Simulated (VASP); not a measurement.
All values below come from LDA (Ceperley-Alder, Perdew-Zunger), VASP's LDA PAW potentials (set 64) (plane waves; VASP).

A VASP calculation is set up with these files.

### INCAR
```
! general
SYSTEM  = SnO2
PREC    = Accurate
ENCUT   = 620   ! plane-wave cut-off (eV)
LREAL   = .False.   ! projection in real space or not
LASPH   = .True.   ! aspherical one-centre terms

! electronic loop
EDIFF   = 1E-6   ! SCF stop (eV)
NELM    = 100
ALGO    = Normal   ! blocked Davidson
LMAXMIX = 4   ! l cut-off of mixed one-centre charges

! smearing
ISMEAR  = 0
SIGMA   = 0.05   ! width (eV)

! ions
IBRION  = 2   ! conjugate gradients
NSW     = 40   ! most ionic steps
ISIF    = 3
EDIFFG  = -0.02
PSTRESS = 450

! output
LWAVE   = .False.
LCHARG  = .False.
```

KPOINTS:
```
Automatic
0
G
 5 5 7
```

File POSCAR:
```
SnO2
1
    4.4435005510    -0.0000000000     0.0000000000
   -0.0000000000     4.4435005510     0.0000000000
    0.0000000000     0.0000000000     3.1063543448
Sn O
2 4
Direct
  0.0000000000   0.0000000000   0.0000000000
  0.5000000000   0.5000000000   0.5000000000
  0.3055014765   0.3055014765   0.0000000000
  0.8055014765   0.1944985235   0.5000000000
  0.1944985235   0.8055014765   0.5000000000
  0.6944985235   0.6944985235   0.0000000000
```

POTCAR, in this order: Sn_d O (LDA.64 set). Program: vasp_std.

The resulting files:

**OSZICAR**
```
       N       E                     dE             d eps       ncg     rms          rms(c)
DAV:   1     0.717805594208E+03    0.71781E+03   -0.29247E+04  1596   0.307E+03
DAV:   2     0.597929854051E+02   -0.65801E+03   -0.63468E+03  1676   0.759E+02
DAV:   3    -0.423189892288E+02   -0.10211E+03   -0.10015E+03  1642   0.246E+02
DAV:   4    -0.477364567205E+02   -0.54175E+01   -0.53935E+01  1799   0.604E+01
DAV:   5    -0.478823701684E+02   -0.14591E+00   -0.14585E+00  1791   0.102E+01    0.179E+01
DAV:   6    -0.411058204290E+02    0.67765E+01   -0.23943E+01  2455   0.728E+01    0.717E+00
DAV:   7    -0.411353578837E+02   -0.29537E-01   -0.24081E+00  1649   0.968E+00    0.365E+00
DAV:   8    -0.410566893373E+02    0.78669E-01   -0.27268E-01  2188   0.769E+00    0.735E-01
DAV:   9    -0.410418395828E+02    0.14850E-01   -0.71216E-02  2397   0.498E+00    0.190E-01
DAV:  10    -0.410420040184E+02   -0.16444E-03   -0.46779E-03  1761   0.542E-01    0.877E-02
DAV:  11    -0.410419859206E+02    0.18098E-04   -0.24808E-04  2219   0.129E-01    0.331E-02
DAV:  12    -0.410419781544E+02    0.77663E-05   -0.24730E-05  2036   0.129E-01    0.873E-03
DAV:  13    -0.410419770535E+02    0.11009E-05   -0.12005E-05  1987   0.549E-02    0.351E-03
DAV:  14    -0.410419770137E+02    0.39749E-07   -0.13528E-06  1111   0.186E-02
   1 F= -.23815225E+02 E0= -.23815225E+02  d E =-.238152E+02
```

### OUTCAR
```
------------------------ aborting loop because EDIFF is reached ----------------------------------------
  FORCE on cell =-STRESS in cart. coord.  units (eV):
  Direction    XX          YY          ZZ          XY          YZ          ZX
  --------------------------------------------------------------------------------------
  Total       17.2179675     17.2179675     17.2652607      0.0000000      0.0000000      0.0000000
  in kB      449.7705290    449.7705290    451.0059290      0.0000000      0.0000000      0.0000000
  external PRESSURE =       0.1823290 kB  Pullay stress =     450.0000000 kB
  volume of cell :       61.33
      direct lattice vectors                 reciprocal lattice vectors
     4.443500551  0.000000000  0.000000000     0.225047795  0.000000000  0.000000000
     0.000000000  4.443500551  0.000000000     0.000000000  0.225047795  0.000000000
     0.000000000  0.000000000  3.106354345     0.000000000  0.000000000  0.321920776
 POSITION                                       TOTAL-FORCE (eV/Angst)
 -----------------------------------------------------------------------------------
      0.00000      0.00000      0.00000         0.000000      0.000000      0.000000
      2.22175      2.22175      1.55318         0.000000      0.000000      0.000000
      1.35750      1.35750      0.00000        -0.006753     -0.006753      0.000000
      3.57925      0.86425      1.55318        -0.006753      0.006753      0.000000
      0.86425      3.57925      1.55318         0.006753     -0.006753      0.000000
      3.08600      3.08600      0.00000         0.006753      0.006753      0.000000
 -----------------------------------------------------------------------------------
    total drift:                               -0.000000      0.000000      0.000000
  FREE ENERGIE OF THE ION-ELECTRON SYSTEM (eV)
  ---------------------------------------------------
  free  energy   TOTEN  =       -41.0419770137 eV

  energy  without entropy=      -41.0419770137  energy(sigma->0) =      -41.04197701
  enthalpy is  TOTEN    =       -23.8152249688 eV   P V=       17.2267520449

 reached required accuracy - stopping structural energy minimisation
```
(Selected blocks of OUTCAR.)

The compound is SnO2 in the rutile structure. It was relaxed first under an external pressure of 45 GPa. Symmetry holds it in the rutile structure here; at such a pressure rutile is no longer the stable phase of SnO2, which goes over to denser structures.
